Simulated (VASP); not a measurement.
OSZICAR of a VASP run on CaSi$_{3}$Ir (space group I4mm):

**OSZICAR**
```
       N       E                     dE             d eps       ncg     rms          rms(c)
DAV:   1     0.181235389162E+03    0.18124E+03   -0.11657E+04  6194   0.121E+03
DAV:   2    -0.171200548514E+02   -0.19836E+03   -0.18978E+03  6289   0.340E+02
DAV:   3    -0.329600802142E+02   -0.15840E+02   -0.15114E+02  9344   0.770E+01
DAV:   4    -0.335465265039E+02   -0.58645E+00   -0.58234E+00  9381   0.142E+01
DAV:   5    -0.335696632663E+02   -0.23137E-01   -0.23091E-01  9200   0.273E+00    0.164E+01
DAV:   6    -0.330095622343E+02    0.56010E+00   -0.81114E+00  9467   0.249E+01    0.479E+00
DAV:   7    -0.327105618701E+02    0.29900E+00   -0.25886E+00  9244   0.154E+01    0.449E+00
DAV:   8    -0.326312720401E+02    0.79290E-01   -0.21893E-01  8531   0.463E+00    0.590E-01
DAV:   9    -0.326270840473E+02    0.41880E-02   -0.41820E-02  9742   0.172E+00    0.312E-01
DAV:  10    -0.326262457965E+02    0.83825E-03   -0.58163E-03  8942   0.706E-01    0.962E-02
DAV:  11    -0.326262037094E+02    0.42087E-04   -0.39742E-04  9094   0.194E-01    0.343E-02
DAV:  12    -0.326262099694E+02   -0.62600E-05   -0.26888E-05  8281   0.485E-02    0.119E-02
DAV:  13    -0.326262095286E+02    0.44083E-06   -0.24590E-06  7710   0.111E-02    0.337E-03
DAV:  14    -0.326262081636E+02    0.13650E-05   -0.78981E-07  8401   0.641E-03    0.109E-03
DAV:  15    -0.326262083081E+02   -0.14451E-06   -0.67686E-08  4555   0.181E-03    0.262E-04
DAV:  16    -0.326262082289E+02    0.79244E-07   -0.10769E-08  4531   0.784E-04
   1 F= -.32626208E+02 E0= -.32626208E+02  d E =0.000000E+00
```

Question: Which electronic solver shows in the log?

Answer: It is blocked Davidson (ALGO = Normal, or the opening steps of other solvers). The INCAR had ALGO = Normal.

Question: Can the final energy be trusted as converged?

Answer: Self-consistency was reached. It stopped with EDIFF = 1E-7, NELM = 100 (PBEsol GGA, plane waves, VASP's PBE PAW potentials (set 64)).

The structure comes from a computed database's CaSi3Ir entry (I4mm); how it stands against other phases isn't given here. It was relaxed first. The electron count is odd and the run is not spin-polarised, which forces a metal.
